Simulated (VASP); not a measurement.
These are PBE GGA, VASP's PBE PAW potentials (set 64) (plane waves; VASP) values and carry that method's errors.

The input files of a VASP run:

**INCAR**
```
SYSTEM = PtTe2
PREC = Accurate; ENCUT = 480; LREAL = .FALSE.
LASPH = .TRUE.
EDIFF = 1E-7; NELM = 100; ALGO = Normal
LMAXMIX = 6
ISMEAR = 1; SIGMA = 0.1
GGA = PE
IBRION = 2; NSW = 40; ISIF = 3
EDIFFG = -0.01; PSTRESS = 200
LWAVE = .FALSE.; LCHARG = .FALSE.
```

**POSCAR**
```
PtTe2
1.0
  1.9699021787  -3.4119697508   0.0000000000
  1.9699021787   3.4119697508   0.0000000000
  0.0000000000   0.0000000000   4.6837991741
Te Pt
2 1
direct
  0.3333330000   0.6666670000   0.2829139275
  0.6666670000   0.3333330000   0.7170860725
  0.0000000000   0.0000000000   0.0000000000
```

File KPOINTS:
```
Automatic mesh
0
Gamma
8 8 6
0 0 0
```

POTCAR, in this order: Te Pt (PBE.64 set). Program: vasp_std.

Output of the run:

OSZICAR:
```
       N       E                     dE             d eps       ncg     rms          rms(c)
DAV:   1     0.107451580140E+03    0.10745E+03   -0.92528E+03  1516   0.119E+03
DAV:   2    -0.943608044713E+01   -0.11689E+03   -0.11423E+03  1983   0.220E+02
DAV:   3    -0.132068304826E+02   -0.37708E+01   -0.37567E+01  1899   0.426E+01
DAV:   4    -0.132456693615E+02   -0.38839E-01   -0.38835E-01  1822   0.474E+00
DAV:   5    -0.132464529107E+02   -0.78355E-03   -0.78354E-03  1927   0.595E-01    0.164E+01
DAV:   6    -0.129892570425E+02    0.25720E+00   -0.18960E+00  1570   0.127E+01    0.106E+01
DAV:   7    -0.129268840178E+02    0.62373E-01   -0.49488E-01  1535   0.707E+00    0.403E+00
DAV:   8    -0.128996623283E+02    0.27222E-01   -0.72012E-02  1584   0.266E+00    0.763E-01
DAV:   9    -0.128987352112E+02    0.92712E-03   -0.93490E-03  1759   0.815E-01    0.271E-01
DAV:  10    -0.128987541682E+02   -0.18957E-04   -0.88196E-04  1802   0.220E-01    0.971E-02
DAV:  11    -0.128987627960E+02   -0.86278E-05   -0.95329E-05  1780   0.801E-02    0.514E-02
DAV:  12    -0.128987639559E+02   -0.11599E-05   -0.11502E-05  1724   0.301E-02    0.358E-02
DAV:  13    -0.128987614189E+02    0.25369E-05   -0.78092E-06  1689   0.241E-02    0.749E-03
DAV:  14    -0.128987614858E+02   -0.66857E-07   -0.72374E-07  1822   0.580E-03
   1 F= -.50392146E+01 E0= -.50394910E+01  d E =-.503921E+01
```

File OUTCAR:
```
------------------------ aborting loop because EDIFF is reached ----------------------------------------
  FORCE on cell =-STRESS in cart. coord.  units (eV):
  Direction    XX          YY          ZZ          XY          YZ          ZX
  --------------------------------------------------------------------------------------
  Total        7.8750204      7.8750162      7.8506330      0.0000000      0.0000000      0.0000000
  in kB      200.3937524    200.3936456    199.7731724      0.0000000      0.0000000      0.0000000
  external PRESSURE =       0.1868568 kB  Pullay stress =     200.0000000 kB
  volume of cell :       62.96
      direct lattice vectors                 reciprocal lattice vectors
     1.969902179 -3.411969751  0.000000000     0.253819710 -0.146542917  0.000000000
     1.969902179  3.411969751  0.000000000     0.253819710  0.146542917  0.000000000
     0.000000000  0.000000000  4.683799174     0.000000000  0.000000000  0.213501895
  FREE ENERGIE OF THE ION-ELECTRON SYSTEM (eV)
  ---------------------------------------------------
  free  energy   TOTEN  =       -12.8987614858 eV

  energy  without entropy=      -12.8995904872  energy(sigma->0) =      -12.89903782
  enthalpy is  TOTEN    =        -5.0392146307 eV   P V=        7.8595468551

 reached required accuracy - stopping structural energy minimisation
```
(Selected blocks of OUTCAR.)

The compound is PtTe2 in the 1T layered structure. It was relaxed first under an external pressure of 20 GPa.
